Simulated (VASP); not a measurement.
Calculation: PBE GGA, VASP's PBE PAW potentials (set 64) (plane waves; VASP).

Input for VASP

INCAR:
```
! general
SYSTEM  = NiSb
PREC    = Accurate
ENCUT   = 300
LREAL   = .False.
LASPH   = .True.

! electronic loop
EDIFF   = 1E-6
NELM    = 100
ALGO    = Normal
LMAXMIX = 4

! smearing
ISMEAR  = 0
SIGMA   = 0.272

! functional
GGA     = PE

! ions
ISIF    = 2

! output
LWAVE   = .False.
LCHARG  = .False.
```

KPOINTS:
```
Automatic mesh
0
Gamma
5 5 4
0 0 0
```

**POSCAR**
```
NiSb
5.116190
  0.7680852353   0.0000000000   0.0000000000
 -0.3840426177   0.6651813166   0.0000000000
  0.0000000000   0.0000000000   1.0000000000
Ni Sb
2 2
direct
 -0.0061060000  -0.0031460000   0.0015540000
 -0.0017330000   0.0015510000   0.5039650000
  0.3415920000   0.6676070000   0.2496330000
  0.6662470000   0.3339880000   0.7448480000
```

POTCAR, in this order: Ni Sb (PBE.64 set). Program: vasp_std.

Output of the run:

OUTCAR:
```
 ion  position               nearest neighbor table
   1  0.994  0.997  0.002-   2 2.55   3 2.56   2 2.57   4 2.61   3 2.61   4 2.62   3 2.63   4 2.64
  LATTYP: Found a hexagonal cell.
 ALAT       =     3.9296700000
 C/A-ratio  =     1.3019388396
 Subroutine PRICEL returns:
 Original cell was already a primitive cell.
 Subroutine GETGRP returns: Found  1 space group operations
The static configuration has the point symmetry C_1 .
The dynamic configuration has the point symmetry C_1 .
 Subroutine INISYM returns: Found  1 space group operations
 Subroutine IBZKPT returns following result:
 Found     51 irreducible k-points:

 Following reciprocal coordinates:
            Coordinates               Weight
  0.000000  0.000000  0.000000      1.000000
  0.200000 -0.000000  0.000000      2.000000
  0.000000  0.200000  0.000000      2.000000
 -0.200000  0.200000  0.000000      2.000000
  0.400000 -0.000000  0.000000      2.000000
  0.000000  0.400000  0.000000      2.000000
 -0.400000  0.400000  0.000000      2.000000
  0.200000  0.200000  0.000000      2.000000
 -0.200000  0.400000  0.000000      2.000000
 -0.400000  0.200000  0.000000      2.000000
  0.400000  0.200000  0.000000      2.000000
 -0.200000 -0.400000  0.000000      2.000000
  0.400000  0.400000  0.000000      2.000000
  0.000000  0.000000  0.250000      2.000000
  0.200000 -0.000000  0.250000      2.000000
  0.000000  0.200000  0.250000      2.000000
 -0.200000  0.200000  0.250000      2.000000
 -0.200000  0.000000  0.250000      2.000000
  0.000000 -0.200000  0.250000      2.000000
  0.200000 -0.200000  0.250000      2.000000
  0.400000 -0.000000  0.250000      2.000000
  0.000000  0.400000  0.250000      2.000000
 -0.400000  0.400000  0.250000      2.000000
 -0.400000  0.000000  0.250000      2.000000
  0.000000 -0.400000  0.250000      2.000000
  0.400000 -0.400000  0.250000      2.000000
  0.200000  0.200000  0.250000      2.000000
 -0.200000  0.400000  0.250000      2.000000
 -0.400000  0.200000  0.250000      2.000000
 -0.200000 -0.200000  0.250000      2.000000
  0.200000 -0.400000  0.250000      2.000000
  0.400000 -0.200000  0.250000      2.000000
  0.400000  0.200000  0.250000      2.000000
 -0.200000 -0.400000  0.250000      2.000000
  0.400000  0.400000  0.250000      2.000000
 -0.400000 -0.200000  0.250000      2.000000
  0.200000  0.400000  0.250000      2.000000
 -0.400000 -0.400000  0.250000      2.000000
  0.000000  0.000000  0.500000      1.000000
  0.200000 -0.000000  0.500000      2.000000
   k-points           NKPTS =     51   k-points in BZ     NKDIM =     51   number of bands    NBANDS=     19
   number of dos      NEDOS =    301   number of ions     NIONS =      4
   total plane-waves  NPLWV =  17280
   dimension x,y,z NGX =    24 NGY =   24 NGZ =   30
   dimension x,y,z NGXF=    48 NGYF=   48 NGZF=   60
   ions per type =               2   2
   PREC   = accura    normal or accurate (medium, high low for compatibility)
   ISTART =      0    job   : 0-new  1-cont  2-samecut
   ICHARG =      2    charge: 1-file 2-atom 10-const
   ISPIN  =      1    spin polarized calculation?
   LNONCOLLINEAR =      F non collinear calculations
   LSORBIT =      F    spin-orbit coupling
   INIWAV =      1    electr: 0-lowe 1-rand  2-diag
   ENCUT  =  300.0 eV  22.05 Ry    4.70 a.u.   5.55  5.55  7.23*2*pi/ulx,y,z
   NELM   =    100;   NELMIN=  2; NELMDL= -5     # of ELM steps
   EDIFF  = 0.1E-05   stopping-criterion for ELM
   LREAL  =      F    real-space projection
   NLSPLINE    = F    spline interpolate recip. space projectors
   LMAXMIX     =    4 max onsite mixed and CHGCAR
...
```

**OSZICAR**
```
       N       E                     dE             d eps       ncg     rms          rms(c)
DAV:   1     0.128868745908E+03    0.12887E+03   -0.88269E+03  1946   0.104E+03
DAV:   2    -0.153393530965E+02   -0.14421E+03   -0.14006E+03  1953   0.268E+02
DAV:   3    -0.215511974291E+02   -0.62118E+01   -0.60163E+01  2197   0.656E+01
DAV:   4    -0.217066592748E+02   -0.15546E+00   -0.15442E+00  2179   0.105E+01
DAV:   5    -0.217110916305E+02   -0.44324E-02   -0.44311E-02  2263   0.186E+00    0.132E+01
DAV:   6    -0.241988452387E+02   -0.24878E+01   -0.33761E+01  2109   0.101E+02    0.170E+01
DAV:   7    -0.203028253415E+02    0.38960E+01   -0.12711E+01  2105   0.706E+01    0.396E+00
DAV:   8    -0.203657377115E+02   -0.62912E-01   -0.14423E+00  2578   0.106E+01    0.269E+00
DAV:   9    -0.203285206226E+02    0.37217E-01   -0.39191E-01  2673   0.148E+01    0.200E+00
DAV:  10    -0.203003227450E+02    0.28198E-01   -0.14264E-01  2484   0.987E+00    0.593E-01
DAV:  11    -0.203012090096E+02   -0.88626E-03   -0.83826E-03  2073   0.787E-01    0.458E-01
DAV:  12    -0.203012455296E+02   -0.36520E-04   -0.18675E-03  2902   0.986E-01    0.234E-01
DAV:  13    -0.203006979367E+02    0.54759E-03   -0.16614E-03  2614   0.962E-01    0.488E-02
DAV:  14    -0.203007074975E+02   -0.95608E-05   -0.21804E-04  2235   0.139E-01    0.380E-02
DAV:  15    -0.203007021962E+02    0.53013E-05   -0.15709E-05  2777   0.883E-02    0.148E-02
DAV:  16    -0.203007020033E+02    0.19290E-06   -0.23046E-06  1321   0.145E-02
   1 F= -.20300702E+02 E0= -.20253879E+02  d E =-.936457E-01
```

OUTCAR:
```
------------------------ aborting loop because EDIFF is reached ----------------------------------------
  FORCE on cell =-STRESS in cart. coord.  units (eV):
  Direction    XX          YY          ZZ          XY          YZ          ZX
  --------------------------------------------------------------------------------------
  Total        1.8485161      1.8006888      1.6810716      0.2308656     -0.0082579     -0.0260931
  in kB       43.2856928     42.1657471     39.3647347      5.4060533     -0.1933707     -0.6110083
  external PRESSURE =      41.6053915 kB  Pullay stress =       0.0000000 kB
  volume of cell :       68.42
      direct lattice vectors                 reciprocal lattice vectors
     3.929670000  0.000000000  0.000000000     0.254474294  0.146920804  0.000000000
    -1.964835000  3.403194000  0.000000000     0.000000000  0.293841609  0.000000000
     0.000000000  0.000000000  5.116190000     0.000000000  0.000000000  0.195457948
 POSITION                                       TOTAL-FORCE (eV/Angst)
 -----------------------------------------------------------------------------------
      1.94702      3.39249      0.00795         0.208279      0.077039     -0.028380
      3.91981      0.00528      2.57838         0.164604      0.008328     -0.198708
      0.03061      2.27200      1.27717        -0.335189     -0.058848     -0.009593
      1.96190      1.13663      3.81078        -0.037695     -0.026518      0.236681
 -----------------------------------------------------------------------------------
    total drift:                               -0.001801     -0.000253     -0.000221
  FREE ENERGIE OF THE ION-ELECTRON SYSTEM (eV)
  ---------------------------------------------------
  free  energy   TOTEN  =       -20.3007020033 eV

  energy  without entropy=      -20.2070563494  energy(sigma->0) =      -20.25387918
```
(Selected blocks of OUTCAR.)

At this cut-off the stress carries a Pulay error, which pulls relaxed volumes low.

The structure comes from a computed database's NiSb entry; how it stands against other phases isn't given here. The cell was not relaxed at this level, atoms are displaced from their ideal sites. The k-mesh is coarse (spacing up to 0.37 per Å, 2π included), so the numbers may not be converged in it. The run is not spin-polarised, so no magnetic state was tried.
